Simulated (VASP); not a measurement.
All values below come from PBE GGA + U (Dudarev), VASP's PBE PAW potentials (set 64) (plane waves; VASP 6.6.1).

Input for VASP

KPOINTS:
```
kpoints
0
Gamma
 6 6 9
```

POSCAR:
```
CrO2
1
    4.4814245750    -0.0000000000     0.0000000000
    0.0000000000     4.4814245750     0.0000000000
    0.0000000000     0.0000000000     2.9807296394
Cr O
2 4
Direct
  0.0000000000   0.0000000000   0.5000000000
  0.5000000000   0.5000000000   0.0000000000
  0.1984371717   0.1984371717   0.0000000000
  0.8015628283   0.8015628283   0.0000000000
  0.3015628283   0.6984371717   0.5000000000
  0.6984371717   0.3015628283   0.5000000000
```

### INCAR
```
SYSTEM = CrO2
PREC = Accurate
ENCUT = 520
EDIFF = 1E-6
NELM = 100
ALGO = Normal
LREAL = .FALSE.
LASPH = .TRUE.
ISMEAR = 1
SIGMA = 0.1
GGA = PE
LDAU = .TRUE.
LDAUTYPE = 2
LDAUL = 2 -1
LDAUU = 3.7 0
LDAUJ = 0 0
LDAUPRINT = 1
LMAXMIX = 4
ISPIN = 2
LORBIT = 10
LWAVE = .FALSE.
LCHARG = .FALSE.
IBRION = 2
ISIF = 3
NSW = 60
EDIFFG = -0.02
```

POTCAR, in this order: Cr_pv O (PBE.64 set). Program: vasp_std. The INCAR's line for the spin-polarised start is left out here.

The run wrote:

OSZICAR:
```
       N       E                     dE             d eps       ncg     rms          rms(c)
DAV:   1     0.611298953354E+03    0.61130E+03   -0.27048E+04  6200   0.172E+03
DAV:   2     0.542929931923E+01   -0.60587E+03   -0.56607E+03  6826   0.510E+02
DAV:   3    -0.576612233401E+02   -0.63091E+02   -0.60429E+02  6993   0.166E+02
DAV:   4    -0.591590470447E+02   -0.14978E+01   -0.14613E+01  7568   0.251E+01
DAV:   5    -0.591905220760E+02   -0.31475E-01   -0.31456E-01  7550   0.370E+00    0.385E+01
DAV:   6    -0.508663096682E+02    0.83242E+01   -0.12889E+02  7070   0.981E+01    0.363E+01
DAV:   7    -0.453540171857E+02    0.55123E+01   -0.68893E+01  7534   0.838E+01    0.168E+01
DAV:   8    -0.445226350321E+02    0.83138E+00   -0.41986E+00  7138   0.178E+01    0.705E+00
DAV:   9    -0.443457208479E+02    0.17691E+00   -0.17703E+00  8127   0.142E+01    0.358E+00
DAV:  10    -0.443616588172E+02   -0.15938E-01   -0.52532E-01  7658   0.622E+00    0.169E+00
DAV:  11    -0.443688482904E+02   -0.71895E-02   -0.35510E-02  8114   0.129E+00    0.118E+00
DAV:  12    -0.443664555875E+02    0.23927E-02   -0.44830E-03  8047   0.682E-01    0.687E-01
DAV:  13    -0.443657585966E+02    0.69699E-03   -0.63324E-03  8657   0.759E-01    0.246E-01
DAV:  14    -0.443657390679E+02    0.19529E-04   -0.58486E-04  7875   0.246E-01    0.891E-02
DAV:  15    -0.443657707880E+02   -0.31720E-04   -0.81533E-05  8281   0.609E-02    0.558E-02
DAV:  16    -0.443658055670E+02   -0.34779E-04   -0.65909E-05  7818   0.545E-02    0.530E-02
DAV:  17    -0.443657980827E+02    0.74842E-05   -0.41115E-05  8216   0.706E-02    0.192E-02
DAV:  18    -0.443658006156E+02   -0.25329E-05   -0.17366E-05  8512   0.396E-02    0.138E-02
DAV:  19    -0.443658012702E+02   -0.65460E-06   -0.31103E-06  4649   0.117E-02
   1 F= -.44365801E+02 E0= -.44365589E+02  d E =-.443658E+02  mag=     4.0000
```

File OUTCAR:
```
------------------------ aborting loop because EDIFF is reached ----------------------------------------
  FORCE on cell =-STRESS in cart. coord.  units (eV):
  Direction    XX          YY          ZZ          XY          YZ          ZX
  --------------------------------------------------------------------------------------
  Total        0.0262238      0.0262238      0.1173767      0.0000000      0.0000000      0.0000000
  in kB        0.7018604      0.7018604      3.1415035      0.0000000      0.0000000      0.0000000
  external PRESSURE =       1.5150748 kB  Pullay stress =       0.0000000 kB
  volume of cell :       59.86
      direct lattice vectors                 reciprocal lattice vectors
     4.481424575  0.000000000  0.000000000     0.223143329  0.000000000  0.000000000
     0.000000000  4.481424575  0.000000000     0.000000000  0.223143329  0.000000000
     0.000000000  0.000000000  2.980729639     0.000000000  0.000000000  0.335488327
 POSITION                                       TOTAL-FORCE (eV/Angst)
 -----------------------------------------------------------------------------------
      0.00000      0.00000      1.49036         0.000000     -0.000000      0.000000
      2.24071      2.24071      0.00000         0.000000     -0.000000      0.000000
      0.88928      0.88928      0.00000        -0.005798     -0.005798      0.000000
      3.59214      3.59214      0.00000         0.005798      0.005798     -0.000000
      1.35143      3.12999      1.49036         0.005798     -0.005798      0.000000
      3.12999      1.35143      1.49036        -0.005798      0.005798     -0.000000
 -----------------------------------------------------------------------------------
    total drift:                                0.000000      0.000000      0.000000
  FREE ENERGIE OF THE ION-ELECTRON SYSTEM (eV)
  ---------------------------------------------------
  free  energy   TOTEN  =       -44.3658012702 eV

  energy  without entropy=      -44.3651655821  energy(sigma->0) =      -44.36558937

 total charge

# of ion       s       p       d       tot
------------------------------------------
    1        0.353   6.429   3.916  10.698
    2        0.353   6.429   3.916  10.698
    3        1.570   3.451   0.000   5.021
    4        1.570   3.451   0.000   5.021
    5        1.570   3.451   0.000   5.021
    6        1.570   3.451   0.000   5.021
--------------------------------------------------
tot          6.987  26.662   7.831  41.480

 magnetization (x)

# of ion       s       p       d       tot
------------------------------------------
    1        0.029   0.035   2.386   2.450
    2        0.029   0.035   2.386   2.450
    3       -0.006  -0.213   0.000  -0.219
    4       -0.006  -0.213   0.000  -0.219
    5       -0.006  -0.213   0.000  -0.219
    6       -0.006  -0.213   0.000  -0.219
--------------------------------------------------
tot          0.032  -0.782   4.773   4.023

 reached required accuracy - stopping structural energy minimisation
```
(Selected blocks of OUTCAR.)

The run has a spin-polarised start. Other spin orders were not tried in this run.

The structure comes from a computed database's CrO2 entry (P4_2/mnm); how it stands against other phases isn't given here. It was relaxed first, which changed the volume by +6 %. The start is the result of an earlier pass. A gapless solution with U can be a metastable orbital state.
